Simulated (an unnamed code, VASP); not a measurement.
**Cross-check of SnGe between VASP and the unnamed code**

Aim: how closely do two programs agree when they are given the same cell, functional and k mesh? The cell is generated by rule, not measured, and may not be a known phase. The cell is taken from a series of runs on this material, whose earlier steps may have relaxed or scaled it; both programs get it as it stands.

Calculated with the unnamed code; plane waves, with VASP 6.6.1 beside it; zone-centre phonons at PBEsol.

The structure was built from a prototype and need not be the compound's stable phase.

## Step 1: Starting point

It takes space group Pmmn (No. 59, orthorhombic). Conventional cell: a = 4.042 Å, b = 5.510 Å, c = 4.126 Å, α = 90.00°, β = 90.00°, γ = 90.00°. Nearest to Sn lie 6 Ge at 2.86 to 2.89 Å. Nearest to Ge lie 6 Sn at 2.86 to 2.89 Å. Farther neighbours are not listed.

## Step 2: VASP: zone-centre phonons, PBEsol

Second derivatives magnify differences that forces hide, and they need a tight electronic threshold.

Lines of VASP's logs that name or quote its potential files are left out.

Contents of INCAR:

```
SYSTEM = SnGe
PREC = Accurate
ENCUT = 500
EDIFF = 1E-08
NELM = 120
ISMEAR = 1
SIGMA = 0.15
LREAL = .FALSE.
ALGO = Normal
GGA = PS
NBANDS = 34
LORBIT = 11
LWAVE = .FALSE.
LCHARG = .FALSE.
ISIF = 2
IBRION = 8
LASPH = .TRUE.
GGA_COMPAT = .FALSE.
KPAR = 2
```

Contents of POSCAR:

```
SnGe
1.0
    4.0423997896      0.0000000000      0.0000000000
    0.0000000000      5.5098194892      0.0000000000
    0.0000000000      0.0000000000      4.1264814782
Sn Ge
2 2
Direct
    0.5000000000      0.5000000000      0.1567840973
    0.0000000000      0.0000000000      0.8432159027
    0.5000000000      0.0000000000      0.3438802248
    0.0000000000      0.5000000000      0.6561197752
```

Contents of KPOINTS:

```
Automatic mesh
0
Gamma
10 8 10
0 0 0
```

PAW data sets: Sn_d and Ge_d (PBE family, release 64).

The run is started by

```
> mpirun -np 2 vasp_std
```

Numbers of over 12 decimals in the logs are rounded to 6 here.

Log:

```text
[banner, memory and clock lines left out]
running    2 mpi-ranks, on    1 nodes
 distrk:  each k-point on    1 cores,    2 groups
 distr:  one band on    1 cores,    1 groups

 POSCAR found type information on POSCAR SnGe
 POSCAR found :  2 types and       4 ions
|                                                                             |
|               ----> ADVICE to this user running VASP <----                  |
|                                                                             |
|     You enforced a specific xc type in the INCAR file but a different       |
|     [... a line on the potential file left out ...]
|     I HOPE YOU KNOW WHAT YOU ARE DOING!                                     |
|                                                                             |

 LDA part: xc-table for (Slater+PW92), standard interpolation
 POSCAR, INCAR and KPOINTS ok, starting setup
 FFT: planning ... GRIDC
 FFT: planning ... GRID_SOFT
 FFT: planning ... GRID
 WAVECAR not read
 entering main loop
       N       E                     dE             d eps       ncg     rms          rms(c)
DAV:   1     0.491875773235E+03    0.49188E+03   -0.27029E+04 13364   0.368E+03
DAV:   2     0.716686251436E+02   -0.42021E+03   -0.41343E+03 12248   0.741E+02
DAV:   3    -0.130221278176E+02   -0.84691E+02   -0.83822E+02 13680   0.229E+02
DAV:   4    -0.178950927887E+02   -0.48730E+01   -0.48475E+01 13906   0.620E+01
DAV:   5    -0.180084532971E+02   -0.11336E+00   -0.11332E+00 15450   0.100E+01    0.333E+00
DAV:   6    -0.179162253028E+02    0.92228E-01   -0.16572E-01 15434   0.423E+00    0.182E+00
DAV:   7    -0.178940015158E+02    0.22224E-01   -0.87681E-02 14704   0.293E+00    0.293E-01
DAV:   8    -0.178924880243E+02    0.15135E-02   -0.12026E-02 13994   0.119E+00    0.639E-02
DAV:   9    -0.178925062921E+02   -0.18268E-04   -0.72465E-04 15396   0.282E-01    0.346E-02
DAV:  10    -0.178925105342E+02   -0.42422E-05   -0.67739E-05 17534   0.750E-02    0.129E-02
DAV:  11    -0.178925099222E+02    0.61209E-06   -0.13706E-05 16202   0.416E-02    0.265E-03
DAV:  12    -0.178925092498E+02    0.67232E-06   -0.25565E-06 14388   0.186E-02    0.124E-03
DAV:  13    -0.178925093196E+02   -0.69733E-07   -0.21351E-07 15088   0.547E-03    0.383E-04
DAV:  14    -0.178925093381E+02   -0.18537E-07   -0.11785E-08  7732   0.104E-03    0.282E-04
DAV:  15    -0.178925093369E+02    0.11696E-08   -0.69797E-09  6874   0.102E-03
   1 F= -.17892509E+02 E0= -.17891930E+02  d E =-.173869E-02
 Linear response reoptimize wavefunctions to high precision
DAV:   1    -0.178925093441E+02   -0.72105E-08   -0.18406E-09  7010   0.357E-04
DAV:   2    -0.178925093442E+02   -0.50932E-10   -0.50586E-10  6786   0.233E-04
 Linear response DOF=           6
 Linear response progress:
  Degree of freedom:   1/  6
       N       E                     dE             d eps       ncg     rms          rms(c)
RMM:   1    -0.213840768108E+00   -0.21384E+00    0.55483E-01 21112   0.740E+00
RMM:   2    -0.219688228181E+00   -0.58475E-02   -0.19648E-02 32462   0.824E-01    0.561E-02
RMM:   3    -0.219879309576E+00   -0.19108E-03   -0.21013E-03 32366   0.318E-01    0.221E-02
RMM:   4    -0.219854271502E+00    0.25038E-04   -0.39959E-04 34523   0.149E-01    0.141E-02
RMM:   5    -0.219853372117E+00    0.89939E-06   -0.10848E-04 33396   0.763E-02    0.543E-03
RMM:   6    -0.219853128724E+00    0.24339E-06   -0.19076E-05 33370   0.359E-02    0.161E-03
RMM:   7    -0.219855401245E+00   -0.22725E-05   -0.76574E-06 33971   0.173E-02    0.107E-03
RMM:   8    -0.219855516679E+00   -0.11543E-06   -0.28401E-06 35140   0.894E-03    0.156E-03
RMM:   9    -0.219854598574E+00    0.91811E-06   -0.10646E-06 33569   0.469E-03    0.190E-03
RMM:  10    -0.219851796401E+00    0.28022E-05   -0.40543E-08 32566   0.235E-03    0.267E-03
RMM:  11    -0.219850305112E+00    0.14913E-05    0.78374E-07 33796   0.121E-03    0.324E-03
RMM:  12    -0.219850829411E+00   -0.52430E-06    0.53733E-09 32855   0.677E-04    0.311E-03
RMM:  13    -0.219850819611E+00    0.97993E-08    0.10825E-07 35513   0.408E-04    0.312E-03
 first order change of Fermi-energy  -0.80008E-04
 force on displaced ion       1 direction 1 :  -2.748   0.000   0.001
 Linear response progress:
  Degree of freedom:   2/  6
       N       E                     dE             d eps       ncg     rms          rms(c)
RMM:   1    -0.221263572835E+00   -0.22126E+00    0.53406E-01 20412   0.731E+00
RMM:   2    -0.226805637974E+00   -0.55421E-02   -0.21332E-02 31001   0.873E-01    0.586E-02
RMM:   3    -0.227093650028E+00   -0.28801E-03   -0.23814E-03 31085   0.344E-01    0.212E-02
RMM:   4    -0.227081142128E+00    0.12508E-04   -0.70336E-04 33419   0.160E-01    0.136E-02
RMM:   5    -0.227057157060E+00    0.23985E-04   -0.15878E-04 32124   0.847E-02    0.903E-03
RMM:   6    -0.227059756365E+00   -0.25993E-05   -0.60855E-05 32512   0.397E-02    0.629E-04
RMM:   7    -0.227058442760E+00    0.13136E-05   -0.73014E-06 32492   0.190E-02    0.809E-04
RMM:   8    -0.227061112628E+00   -0.26699E-05   -0.28344E-06 33838   0.935E-03    0.491E-04
RMM:   9    -0.227061695092E+00   -0.58246E-06   -0.72422E-07 33682   0.505E-03    0.410E-04
RMM:  10    -0.227063741486E+00   -0.20464E-05   -0.22435E-06 32981   0.249E-03    0.243E-04
RMM:  11    -0.227063045782E+00    0.69570E-06   -0.74045E-07 33216   0.131E-03    0.107E-04
[...]
RMM:  20    -0.220520226542E+00   -0.14673E-07    0.44294E-08 19430   0.972E-05    0.586E-07
RMM:  21    -0.220520213414E+00    0.13128E-07    0.23010E-07 19736   0.955E-05    0.123E-07
RMM:  22    -0.220520219079E+00   -0.56652E-08    0.11037E-07 19894   0.946E-05    0.172E-07
RMM:  23    -0.220520218445E+00    0.63369E-09    0.16499E-07 20002   0.941E-05    0.155E-07
RMM:  24    -0.220520214960E+00    0.34855E-08    0.15796E-07 19954   0.938E-05    0.139E-07
RMM:  25    -0.220520217931E+00   -0.29719E-08    0.17743E-07 20117   0.937E-05    0.743E-08
 first order change of Fermi-energy  -0.11161E+00
 force on displaced ion       1 direction 3 :   0.000   0.000  -3.412
 Linear response progress:
  Degree of freedom:   4/  6
       N       E                     dE             d eps       ncg     rms          rms(c)
RMM:   1    -0.188855564299E+00   -0.18886E+00    0.70706E+00 25337   0.339E+01
RMM:   2    -0.196336873330E+00   -0.74813E-02   -0.13455E-02 32887   0.661E-01    0.443E-02
RMM:   3    -0.196480922604E+00   -0.14405E-03   -0.88997E-04 32338   0.194E-01    0.259E-02
RMM:   4    -0.196547385630E+00   -0.66463E-04   -0.12493E-04 34183   0.674E-02    0.484E-03
RMM:   5    -0.196543465267E+00    0.39204E-05   -0.18434E-05 30335   0.222E-02    0.258E-03
RMM:   6    -0.196547674053E+00   -0.42088E-05   -0.12931E-05 33165   0.884E-03    0.678E-04
RMM:   7    -0.196548515466E+00   -0.84141E-06   -0.85453E-06 32891   0.347E-03    0.321E-04
RMM:   8    -0.196549761369E+00   -0.12459E-05   -0.40753E-06 32965   0.171E-03    0.724E-05
RMM:   9    -0.196548956805E+00    0.80456E-06   -0.60898E-07 33563   0.857E-04    0.477E-05
RMM:  10    -0.196548898460E+00    0.58345E-07   -0.13768E-06 35388   0.475E-04    0.254E-05
RMM:  11    -0.196548868257E+00    0.30204E-07   -0.61174E-08 34473   0.279E-04    0.180E-05
RMM:  12    -0.196548934115E+00   -0.65859E-07   -0.24213E-07 34427   0.187E-04    0.442E-06
RMM:  13    -0.196548945414E+00   -0.11299E-07    0.13835E-07 34712   0.139E-04    0.919E-07
RMM:  14    -0.196548944396E+00    0.10182E-08   -0.10889E-07 33231   0.113E-04    0.984E-07
RMM:  15    -0.196548950629E+00   -0.62329E-08   -0.75781E-08 31795   0.994E-05    0.431E-07
 first order change of Fermi-energy   0.20024E-03
 force on displaced ion       3 direction 1 :  -2.387   0.000  -0.001
 Linear response progress:
  Degree of freedom:   5/  6
       N       E                     dE             d eps       ncg     rms          rms(c)
RMM:   1    -0.194067383789E+00   -0.19407E+00    0.70050E+00 24627   0.338E+01
RMM:   2    -0.201309839519E+00   -0.72425E-02   -0.13695E-02 30112   0.684E-01    0.418E-02
RMM:   3    -0.201528584026E+00   -0.21874E-03   -0.12868E-03 32233   0.203E-01    0.232E-02
RMM:   4    -0.201551534268E+00   -0.22950E-04   -0.30764E-04 32652   0.716E-02    0.551E-03
RMM:   5    -0.201538437881E+00    0.13096E-04   -0.11040E-04 30213   0.246E-02    0.249E-03
RMM:   6    -0.201540311693E+00   -0.18738E-05   -0.60401E-05 32113   0.987E-03    0.101E-03
RMM:   7    -0.201540710851E+00   -0.39916E-06   -0.29918E-05 31874   0.406E-03    0.424E-04
RMM:   8    -0.201542037115E+00   -0.13263E-05   -0.18737E-05 31955   0.205E-03    0.149E-04
RMM:   9    -0.201540827860E+00    0.12093E-05   -0.60545E-06 33199   0.102E-03    0.542E-05
RMM:  10    -0.201540871563E+00   -0.43703E-07   -0.34169E-06 34130   0.574E-04    0.372E-05
RMM:  11    -0.201541021833E+00   -0.15027E-06   -0.12918E-06 32881   0.346E-04    0.957E-06
RMM:  12    -0.201540880168E+00    0.14167E-06   -0.13081E-07 33157   0.226E-04    0.170E-05
RMM:  13    -0.201541157411E+00   -0.27724E-06   -0.12265E-06 32697   0.164E-04    0.675E-06
RMM:  14    -0.201541022323E+00    0.13509E-06   -0.54801E-07 33324   0.126E-04    0.910E-06
RMM:  15    -0.201541068189E+00   -0.45866E-07   -0.68656E-07 33356   0.103E-04    0.714E-06
RMM:  16    -0.201541073116E+00   -0.49270E-08   -0.31410E-07 33006   0.910E-05    0.293E-06
RMM:  17    -0.201541121506E+00   -0.48390E-07   -0.63752E-07 31663   0.833E-05    0.195E-06
RMM:  18    -0.201541094621E+00    0.26885E-07   -0.19587E-07 31901   0.789E-05    0.239E-07
RMM:  19    -0.201541126348E+00   -0.31727E-07   -0.42772E-07 29371   0.758E-05    0.245E-07
RMM:  20    -0.201541105380E+00    0.20967E-07   -0.20303E-07 26513   0.740E-05    0.420E-07
RMM:  21    -0.201541109311E+00   -0.39308E-08   -0.18961E-07 25321   0.728E-05    0.341E-07
RMM:  22    -0.201541105177E+00    0.41342E-08   -0.13439E-07 24618   0.721E-05    0.434E-07
RMM:  23    -0.201541105451E+00   -0.27415E-09   -0.11096E-07 25325   0.718E-05    0.166E-07
RMM:  24    -0.201541105560E+00   -0.10937E-09   -0.92967E-08 24853   0.715E-05    0.971E-08
 first order change of Fermi-energy  -0.12778E-04
 force on displaced ion       3 direction 2 :   0.000  -3.809  -0.001
 Linear response progress:
  Degree of freedom:   6/  6
       N       E                     dE             d eps       ncg     rms          rms(c)
RMM:   1    -0.189517764180E+00   -0.18952E+00    0.70623E+00 17469   0.339E+01
RMM:   2    -0.196841943766E+00   -0.73242E-02   -0.13085E-02 21409   0.680E-01    0.472E-02
RMM:   3    -0.196963262937E+00   -0.12132E-03   -0.88799E-04 23049   0.202E-01    0.272E-02
RMM:   4    -0.196997591509E+00   -0.34329E-04   -0.11633E-04 23123   0.683E-02    0.528E-03
RMM:   5    -0.197004402747E+00   -0.68112E-05   -0.18085E-05 21288   0.245E-02    0.239E-03
RMM:   6    -0.197010359683E+00   -0.59569E-05   -0.43387E-06 23050   0.907E-03    0.839E-04
RMM:   7    -0.197012627140E+00   -0.22675E-05   -0.15107E-06 22738   0.342E-03    0.287E-04
RMM:   8    -0.197013583145E+00   -0.95601E-06   -0.12120E-06 22362   0.166E-03    0.102E-04
RMM:   9    -0.197013603008E+00   -0.19863E-07   -0.54914E-07 23926   0.835E-04    0.371E-05
RMM:  10    -0.197013518333E+00    0.84675E-07   -0.13420E-07 24188   0.444E-04    0.204E-05
RMM:  11    -0.197013564399E+00   -0.46066E-07   -0.30326E-07 24389   0.259E-04    0.109E-05
RMM:  12    -0.197013665985E+00   -0.10159E-06   -0.22032E-07 22653   0.170E-04    0.268E-06
RMM:  13    -0.197013684099E+00   -0.18115E-07   -0.24385E-08 24824   0.126E-04    0.186E-06
RMM:  14    -0.197013712526E+00   -0.28427E-07   -0.71153E-08 23776   0.103E-04    0.521E-07
RMM:  15    -0.197013722652E+00   -0.10126E-07   -0.74311E-08 22862   0.898E-05    0.193E-07
RMM:  16    -0.197013714282E+00    0.83700E-08    0.35597E-08 21350   0.827E-05    0.259E-07
 first order change of Fermi-energy   0.19120E+00
 force on displaced ion       3 direction 3 :   0.000   0.000  -3.533
 Linear response finished
```

(Continued in part 2 of 2.)

[Lines on the potential files, build, host, timing and source positions are cut from VASP's logs without a mark.]

[Logs are printed without paths, hosts, clocks, repeated set-up lines and the standing remarks that a program may print on its own settings, such as how far it seeks lower states.]

[Hosts, paths, dates, database ids (printed as entryN), source tags and the programs' standing remarks are cut or masked in the printed files.]
